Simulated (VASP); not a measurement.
Computed with PBE GGA, VASP's PBE PAW potentials (set 64) (plane waves; VASP 6.6.1).

The input files of a VASP run:

**KPOINTS**
```
Automatic mesh
0
Gamma
6 6 1
0 0 0
```

POSCAR:
```
Rb(110) slab
1.0
  4.9124311498   0.0000000000   0.0000000000
 -1.6374773846   4.6314843797   0.0000000000
  0.0000000000   0.0000000000  31.1033639474
Rb
4
Direct
  0.7500000000   0.2500000000   0.3065650000
  0.2500000000   0.7500000000   0.4355220000
  0.7500000000   0.2500000000   0.5644780000
  0.2500000000   0.7500000000   0.6934350000
```

INCAR:
```
NELM = 100
EDIFF = 1E-5   # SCF stop (eV)
NELMIN = 4
ALGO = Normal
DIPOL = 0.5 0.5 0.5
PREC = Normal
NSW = 50   # most ionic steps
LCHARG = F
ISMEAR = 1   # Methfessel-Paxton
GGA = PE   # PBE
ISIF = 2   # forces and stress, cell fixed
IBRION = 2   # conjugate gradients
LREAL = F   # projection in real space or not
LASPH = T
LMAXMIX = 4
LDIPOL = T
SIGMA = 0.1   # width (eV)
EDIFFG = -0.03   # ionic stop
LWAVE = T
ENCUT = 400   # plane-wave cut-off (eV)
SYSTEM = Rb(110) slab
IDIPOL = 3
```

POTCAR, in this order: Rb_sv (PBE.64 set). Program: vasp_std.

The resulting files:

File OSZICAR:
```
       N       E                     dE             d eps       ncg     rms          rms(c)
DAV:   1     0.286697908518E+03    0.28670E+03   -0.11222E+04   668   0.920E+02
DAV:   2     0.435872969507E+02   -0.24311E+03   -0.24008E+03   864   0.219E+02
DAV:   3    -0.221024485242E+01   -0.45798E+02   -0.45644E+02   888   0.867E+01
DAV:   4    -0.354815244120E+01   -0.13379E+01   -0.13367E+01   722   0.201E+01
DAV:   5    -0.359631074302E+01   -0.48158E-01   -0.48157E-01   928   0.313E+00    0.246E+00
DAV:   6    -0.350115006737E+01    0.95161E-01   -0.90939E-01   662   0.216E+00    0.124E+00
DAV:   7    -0.349494125191E+01    0.62088E-02   -0.79655E-02   680   0.795E-01    0.645E-01
DAV:   8    -0.349120345446E+01    0.37378E-02   -0.22384E-02   700   0.437E-01    0.103E-01
DAV:   9    -0.349111988915E+01    0.83565E-04   -0.21936E-03   808   0.142E-01    0.570E-02
DAV:  10    -0.349132666488E+01   -0.20678E-03   -0.11892E-03   668   0.116E-01    0.281E-02
DAV:  11    -0.349149942906E+01   -0.17276E-03   -0.32468E-04   570   0.414E-02    0.189E-02
DAV:  12    -0.349168437132E+01   -0.18494E-03   -0.27556E-04   574   0.501E-02    0.107E-02
DAV:  13    -0.349174548310E+01   -0.61112E-04   -0.48659E-05   484   0.282E-02    0.644E-03
DAV:  14    -0.349178613152E+01   -0.40648E-04   -0.32629E-05   424   0.178E-02    0.312E-03
DAV:  15    -0.349180121207E+01   -0.15081E-04   -0.47937E-06   466   0.754E-03    0.201E-03
DAV:  16    -0.349182069895E+01   -0.19487E-04   -0.70571E-06   424   0.595E-03    0.122E-03
DAV:  17    -0.349182625571E+01   -0.55568E-05   -0.17552E-06   418   0.351E-03
   1 F= -.34918263E+01 E0= -.34924482E+01  d E =-.349183E+01
```

### OUTCAR
```
------------------------ aborting loop because EDIFF is reached ----------------------------------------
  FORCE on cell =-STRESS in cart. coord.  units (eV):
  Direction    XX          YY          ZZ          XY          YZ          ZX
  --------------------------------------------------------------------------------------
  Total       -0.2892135     -0.2544148      0.1280555      0.0492127     -0.0000000      0.0000000
  in kB       -0.6547946     -0.5760086      0.2899244      0.1114202     -0.0000000      0.0000000
  external PRESSURE =      -0.3136263 kB  Pullay stress =       0.0000000 kB
  volume of cell :      707.66
      direct lattice vectors                 reciprocal lattice vectors
     4.912431150  0.000000000  0.000000000     0.203565194  0.071971181  0.000000000
    -1.637477385  4.631484380  0.000000000     0.000000000  0.215913499  0.000000000
     0.000000000  0.000000000 31.103363947     0.000000000  0.000000000  0.032150863
 POSITION                                       TOTAL-FORCE (eV/Angst)
 -----------------------------------------------------------------------------------
      3.27495      1.15787      9.53520         0.000000      0.000000     -0.013393
     -0.00000      3.47361     13.54620         0.000000      0.000000      0.003938
      3.27495      1.15787     17.55716        -0.000000      0.000000     -0.003938
     -0.00000      3.47361     21.56816        -0.000000      0.000000      0.013393
 -----------------------------------------------------------------------------------
    total drift:                                0.000000     -0.000000      0.000000
  FREE ENERGIE OF THE ION-ELECTRON SYSTEM (eV)
  ---------------------------------------------------
  free  energy   TOTEN  =        -3.4918262557 eV

  energy  without entropy=       -3.4936921496  energy(sigma->0) =       -3.49244822

 reached required accuracy - stopping structural energy minimisation
```
(Selected blocks of OUTCAR.)

The cell is a thin slab with vacuum, built from Rb (bcc): (110) face.
